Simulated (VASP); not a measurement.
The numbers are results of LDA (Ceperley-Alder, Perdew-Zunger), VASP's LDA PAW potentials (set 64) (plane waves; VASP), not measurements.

Input for VASP

**POSCAR**
```
Ga2O3
1
    4.6719491488    -2.4820466202    -0.0047741446
    4.6719491488     2.4820466202    -0.0047741446
    3.3575060982     0.0000000000     4.0883789075
Ga O
4 6
Direct
  0.8556756384   0.8556756384   0.8556756384
  0.3556756384   0.3556756384   0.3556756384
  0.1443243616   0.1443243616   0.1443243616
  0.6443243616   0.6443243616   0.6443243616
  0.4474551128   0.0525448872   0.7500000000
  0.0525448872   0.7500000000   0.4474551128
  0.5525448872   0.9474551128   0.2500000000
  0.2500000000   0.5525448872   0.9474551128
  0.9474551128   0.2500000000   0.5525448872
  0.7500000000   0.4474551128   0.0525448872
```

### INCAR
```
! general
SYSTEM    =  Ga2O3
PREC      =  Accurate
ENCUT     =  520
LREAL     =  .FALSE.
LASPH     =  .TRUE.

! electronic loop
EDIFF     =  1E-8
NELM      =  100
ALGO      =  Normal
LMAXMIX   =  4

! smearing
ISMEAR    =  0
SIGMA     =  0.01

! ions
IBRION    =  8
NSW       =  1

! output
LWAVE     =  .FALSE.
LCHARG    =  .FALSE.

! other
LEPSILON  =  .TRUE.
```

File KPOINTS:
```
Automatic mesh
0
Gamma
7 7 7
0 0 0
```

POTCAR, in this order: Ga_d O (LDA.64 set). Program: vasp_std.

The run wrote:

**OSZICAR**
```
...
  Direction:   3
       N       E                     dE             d eps       ncg     rms          rms(c)
RMM:   1    -0.276144701835E+00   -0.27614E+00    0.38206E+00 12530   0.868E+00
RMM:   2    -0.863388346363E+00   -0.58724E+00   -0.63911E-01 19967   0.247E+00    0.145E+00
RMM:   3    -0.879203215605E+00   -0.15815E-01   -0.10578E-01 20209   0.898E-01    0.840E-01
RMM:   4    -0.900788735921E+00   -0.21586E-01   -0.19032E-02 19874   0.652E-01    0.482E-02
RMM:   5    -0.901523199703E+00   -0.73446E-03   -0.17417E-03 19385   0.194E-01    0.350E-02
RMM:   6    -0.902460877493E+00   -0.93768E-03   -0.22869E-04 20758   0.645E-02    0.100E-02
RMM:   7    -0.902597161221E+00   -0.13628E-03   -0.40430E-05 20736   0.212E-02    0.390E-03
RMM:   8    -0.902584051716E+00    0.13110E-04   -0.49682E-06 20482   0.859E-03    0.110E-03
RMM:   9    -0.902629097546E+00   -0.45046E-04    0.95881E-07 21102   0.383E-03    0.441E-04
RMM:  10    -0.902632044130E+00   -0.29466E-05   -0.23055E-06 20973   0.177E-03    0.153E-04
RMM:  11    -0.902632207251E+00   -0.16312E-06   -0.27348E-06 21691   0.106E-03    0.678E-05
RMM:  12    -0.902632786123E+00   -0.57887E-06   -0.14278E-06 21570   0.821E-04    0.187E-05
RMM:  13    -0.902632875717E+00   -0.89594E-07   -0.16948E-06 19891   0.746E-04    0.696E-06
 Linear response DOF=           4
 Linear response progress:
  Degree of freedom:   1/  4
       N       E                     dE             d eps       ncg     rms          rms(c)
RMM:   1    -0.170020759215E+00   -0.17002E+00    0.39558E-01 22258   0.680E+00
RMM:   2    -0.166757250113E+00    0.32635E-02   -0.57849E-02 34158   0.139E+00    0.775E-02
RMM:   3    -0.166980543897E+00   -0.22329E-03   -0.44852E-03 35341   0.348E-01    0.487E-02
RMM:   4    -0.166516788689E+00    0.46376E-03   -0.52951E-04 36840   0.123E-01    0.148E-02
RMM:   5    -0.166361794818E+00    0.15499E-03   -0.10306E-04 37310   0.451E-02    0.407E-03
RMM:   6    -0.166352664594E+00    0.91302E-05   -0.17842E-05 37508   0.166E-02    0.205E-03
RMM:   7    -0.166351319755E+00    0.13448E-05   -0.50002E-06 37820   0.683E-03    0.538E-04
RMM:   8    -0.166353163367E+00   -0.18436E-05   -0.12870E-05 38005   0.301E-03    0.216E-04
RMM:   9    -0.166352914603E+00    0.24876E-06   -0.42800E-06 38266   0.148E-03    0.108E-04
RMM:  10    -0.166352657632E+00    0.25697E-06   -0.11873E-06 37879   0.825E-04    0.291E-05
RMM:  11    -0.166352640090E+00    0.17541E-07   -0.25503E-07 38540   0.507E-04    0.204E-05
RMM:  12    -0.166352569782E+00    0.70309E-07    0.67601E-07 39300   0.368E-04    0.898E-06
RMM:  13    -0.166352656863E+00   -0.87082E-07    0.13372E-07 39728   0.303E-04    0.651E-06
RMM:  14    -0.166352648586E+00    0.82776E-08    0.20046E-07 42675   0.266E-04    0.341E-06
RMM:  15    -0.166352689680E+00   -0.41095E-07   -0.18034E-07 43329   0.245E-04    0.165E-06
RMM:  16    -0.166352681297E+00    0.83827E-08   -0.16664E-07 44389   0.234E-04    0.174E-06
RMM:  17    -0.166352672239E+00    0.90581E-08   -0.87197E-08 45750   0.227E-04    0.132E-06
 Linear response progress:
  Degree of freedom:   2/  4
       N       E                     dE             d eps       ncg     rms          rms(c)
RMM:   1    -0.373176753133E+00   -0.37318E+00    0.23627E-01 47463   0.261E+00
RMM:   2    -0.363010409142E+00    0.10166E-01   -0.15616E-02 31068   0.729E-01    0.124E-01
RMM:   3    -0.364242115716E+00   -0.12317E-02   -0.16234E-03 35517   0.215E-01    0.633E-02
RMM:   4    -0.365609745258E+00   -0.13676E-02   -0.51354E-04 34109   0.915E-02    0.139E-02
RMM:   5    -0.365701370238E+00   -0.91625E-04   -0.32415E-05 35234   0.233E-02    0.500E-03
RMM:   6    -0.365675654079E+00    0.25716E-04   -0.19411E-06 35753   0.740E-03    0.774E-04
RMM:   7    -0.365682844629E+00   -0.71905E-05    0.89502E-07 33362   0.227E-03    0.394E-04
RMM:   8    -0.365683137417E+00   -0.29279E-06   -0.72033E-07 36276   0.942E-04    0.109E-04
RMM:   9    -0.365683149130E+00   -0.11713E-07   -0.42929E-07 35282   0.513E-04    0.283E-05
RMM:  10    -0.365682786341E+00    0.36279E-06   -0.38017E-07 39053   0.328E-04    0.131E-05
RMM:  11    -0.365682890060E+00   -0.10372E-06   -0.44113E-08 38754   0.265E-04    0.454E-06
RMM:  12    -0.365682869366E+00    0.20694E-07   -0.42882E-08 41931   0.253E-04    0.111E-06
RMM:  13    -0.365682870179E+00   -0.81330E-09   -0.79450E-08 42867   0.249E-04    0.630E-07
 Linear response progress:
  Degree of freedom:   3/  4
       N       E                     dE             d eps       ncg     rms          rms(c)
RMM:   1    -0.373088795962E+00   -0.37309E+00    0.28675E-01 27948   0.289E+00
RMM:   2    -0.361150961119E+00    0.11938E-01   -0.22063E-02 18289   0.888E-01    0.141E-01
RMM:   3    -0.362346695264E+00   -0.11957E-02   -0.23707E-03 20269   0.269E-01    0.698E-02
RMM:   4    -0.363455298640E+00   -0.11086E-02   -0.52786E-04 19913   0.103E-01    0.208E-02
RMM:   5    -0.363724194405E+00   -0.26890E-03   -0.59474E-05 20295   0.315E-02    0.945E-03
RMM:   6    -0.363717388649E+00    0.68058E-05   -0.84348E-06 19569   0.126E-02    0.165E-03
RMM:   7    -0.363737314251E+00   -0.19926E-04   -0.10868E-06 20865   0.431E-03    0.616E-04
RMM:   8    -0.363732229973E+00    0.50843E-05   -0.70176E-07 20368   0.141E-03    0.250E-04
RMM:   9    -0.363731078908E+00    0.11511E-05   -0.62339E-08 21101   0.666E-04    0.839E-05
RMM:  10    -0.363731233070E+00   -0.15416E-06    0.12421E-07 20599   0.438E-04    0.288E-05
RMM:  11    -0.363731301955E+00   -0.68885E-07    0.43996E-07 22579   0.307E-04    0.782E-06
RMM:  12    -0.363731282169E+00    0.19786E-07    0.39132E-07 23608   0.267E-04    0.536E-06
RMM:  13    -0.363731287580E+00   -0.54117E-08    0.29306E-07 24421   0.260E-04    0.125E-06
RMM:  14    -0.363731293672E+00   -0.60914E-08    0.25416E-07 25163   0.256E-04    0.785E-07
RMM:  15    -0.363731289339E+00    0.43332E-08    0.30924E-07 25619   0.256E-04    0.136E-07
RMM:  16    -0.363731293740E+00   -0.44016E-08    0.26859E-07 25952   0.256E-04    0.136E-07
RMM:  17    -0.363731287442E+00    0.62987E-08    0.29121E-07 26057   0.256E-04    0.422E-08
 Linear response progress:
  Degree of freedom:   4/  4
       N       E                     dE             d eps       ncg     rms          rms(c)
RMM:   1    -0.375598069129E+00   -0.37560E+00    0.28152E-01 48394   0.304E+00
RMM:   2    -0.360555784017E+00    0.15042E-01   -0.27073E-02 31607   0.982E-01    0.145E-01
RMM:   3    -0.361761099066E+00   -0.12053E-02   -0.26819E-03 34415   0.295E-01    0.740E-02
RMM:   4    -0.363050916639E+00   -0.12898E-02   -0.76286E-04 34210   0.126E-01    0.161E-02
RMM:   5    -0.363128990308E+00   -0.78074E-04   -0.52303E-05 33818   0.357E-02    0.846E-03
RMM:   6    -0.363112159652E+00    0.16831E-04   -0.85069E-06 33202   0.153E-02    0.161E-03
RMM:   7    -0.363128110274E+00   -0.15951E-04   -0.57645E-06 35423   0.559E-03    0.675E-04
RMM:   8    -0.363124132923E+00    0.39774E-05   -0.20031E-07 34127   0.207E-03    0.215E-04
RMM:   9    -0.363123359827E+00    0.77310E-06   -0.46923E-07 36676   0.873E-04    0.733E-05
RMM:  10    -0.363123662171E+00   -0.30234E-06   -0.62910E-08 37090   0.463E-04    0.243E-05
RMM:  11    -0.363123815352E+00   -0.15318E-06   -0.10537E-07 37689   0.330E-04    0.786E-06
RMM:  12    -0.363123797540E+00    0.17812E-07   -0.50896E-08 39545   0.290E-04    0.286E-06
RMM:  13    -0.363123771389E+00    0.26150E-07    0.31453E-08 41247   0.279E-04    0.155E-06
RMM:  14    -0.363123779386E+00   -0.79963E-08   -0.40695E-08 43361   0.275E-04    0.328E-07
 Linear response finished
```

### OUTCAR
```
------------------------ aborting loop because EDIFF is reached ----------------------------------------

 HEAD OF MICROSCOPIC STATIC DIELECTRIC TENSOR (INDEPENDENT PARTICLE, excluding Hartree and local field effects)
 ------------------------------------------------------
           4.311205     0.000000    -0.041860
           0.000000     4.441558     0.000000
          -0.041860     0.000000     4.428115
 ------------------------------------------------------

 MACROSCOPIC STATIC DIELECTRIC TENSOR (including local field effects in DFT)
 ------------------------------------------------------
           4.185537     0.000000    -0.038442
           0.000000     4.305246    -0.000000
          -0.038442    -0.000000     4.292900
 ------------------------------------------------------

 PIEZOELECTRIC TENSOR (including local field effects)  for field in x, y, z        (e  Angst)
          XX          YY          ZZ          XY          YZ          ZX
  --------------------------------------------------------------------------------
  x     0.00000     0.00000     0.00000     0.00000     0.00000     0.00000
  y     0.00000     0.00000     0.00000     0.00000     0.00000     0.00000
  z     0.00000     0.00000     0.00000     0.00000     0.00000     0.00000

 PIEZOELECTRIC TENSOR (including local field effects)  for field in x, y, z        (C/m^2)
          XX          YY          ZZ          XY          YZ          ZX
  --------------------------------------------------------------------------------
  x     0.00000     0.00000     0.00000     0.00000     0.00000     0.00000
  y     0.00000     0.00000     0.00000     0.00000     0.00000     0.00000
  z     0.00000     0.00000     0.00000     0.00000     0.00000     0.00000

 BORN EFFECTIVE CHARGES (including local field effects) (in |e|, cummulative output)
 ---------------------------------------------------------------------------------
 ion    1
    1     3.21141     0.01343    -0.01717
    2    -0.01343     3.26488     0.04183
    3    -0.01717    -0.04183     3.25936
 ion    2
    1     3.21141    -0.01343    -0.01717
    2     0.01343     3.26488    -0.04183
    3    -0.01717     0.04183     3.25936
 ion    3
    1     3.21141     0.01343    -0.01717
    2    -0.01343     3.26488     0.04183
    3    -0.01717    -0.04183     3.25936
 ion    4
    1     3.21141    -0.01343    -0.01717
    2     0.01343     3.26488    -0.04183
    3    -0.01717     0.04183     3.25936
 ion    5
    1    -1.88047     0.00000    -0.45066
    2     0.00000    -2.28561     0.00000
    3    -0.28891     0.00000    -2.32435
 ion    6
    1    -2.27118    -0.39227     0.24250
    2    -0.25889    -2.12207    -0.18230
    3     0.16162    -0.22514    -2.09719
 ion    7
    1    -1.88047     0.00000    -0.45066
    2     0.00000    -2.28561     0.00000
    3    -0.28891     0.00000    -2.32435
 ion    8
    1    -2.27118     0.39227     0.24250
    2     0.25889    -2.12207     0.18230
    3     0.16162     0.22514    -2.09719
 ion    9
    1    -2.27118    -0.39227     0.24250
    2    -0.25889    -2.12207    -0.18230
    3     0.16162    -0.22514    -2.09719
 ion   10
    1    -2.27118     0.39227     0.24250
    2     0.25889    -2.12207     0.18230
    3     0.16162     0.22514    -2.09719

   1 f  =   20.756910 THz   130.419512 2PiTHz  692.375991 cm-1    85.843644 meV
             X         Y         Z           dx          dy          dz
     10.868282  0.000000  3.490156    -0.031158    0.000000   -0.010006
      4.517580  0.000000  1.450741     0.031158    0.000000    0.010006
      1.833122  0.000000  0.588675     0.031158   -0.000000    0.010006
      8.183824  0.000000  2.628090    -0.031158   -0.000000   -0.010006
      4.854104 -0.980186  3.063897    -0.211224   -0.000000   -0.348335
      5.251782  1.731116  1.825535    -0.333711   -0.231290    0.033087
      7.847300  0.980186  1.014934     0.211224    0.000000    0.348335
      6.930535  0.750931  3.869724     0.333711   -0.231290   -0.033087
      7.449622 -1.731116  2.253296     0.333711    0.231290   -0.033087
      5.770869 -0.750931  0.209107    -0.333711    0.231290    0.033087

   2 f  =   20.379245 THz   128.046575 2PiTHz  679.778455 cm-1    84.281749 meV
             X         Y         Z           dx          dy          dz
     10.868282  0.000000  3.490156    -0.016222    0.065662    0.050516
      4.517580  0.000000  1.450741     0.016222    0.065662   -0.050516
      1.833122  0.000000  0.588675     0.016222   -0.065662   -0.050516
      8.183824  0.000000  2.628090    -0.016222   -0.065662    0.050516
      4.854104 -0.980186  3.063897     0.179266    0.000000    0.505848
      5.251782  1.731116  1.825535    -0.144111   -0.266760   -0.083280
      7.847300  0.980186  1.014934    -0.179266   -0.000000   -0.505848
      6.930535  0.750931  3.869724     0.144111   -0.266760    0.083280
      7.449622 -1.731116  2.253296     0.144111    0.266760    0.083280
      5.770869 -0.750931  0.209107    -0.144111    0.266760   -0.083280

   3 f  =   20.379244 THz   128.046569 2PiTHz  679.778423 cm-1    84.281745 meV
             X         Y         Z           dx          dy          dz
     10.868282  0.000000  3.490156     0.020076    0.053057   -0.062517
      4.517580  0.000000  1.450741     0.020076   -0.053057   -0.062517
      1.833122  0.000000  0.588675    -0.020076   -0.053057    0.062517
      8.183824  0.000000  2.628090    -0.020076    0.053057    0.062517
      4.854104 -0.980186  3.063897     0.000000   -0.189244    0.000000
      5.251782  1.731116  1.825535     0.349827    0.272798   -0.167837
      7.847300  0.980186  1.014934    -0.000000    0.189244   -0.000000
      6.930535  0.750931  3.869724     0.349827   -0.272798   -0.167837
      7.449622 -1.731116  2.253296    -0.349827   -0.272798    0.167837
...
```
(Selected blocks of OUTCAR.)

Tensors are in the Cartesian frame of the cell as typed.

The compound is Ga2O3 in the corundum structure, the metastable α form; monoclinic β is stable. It was relaxed first.
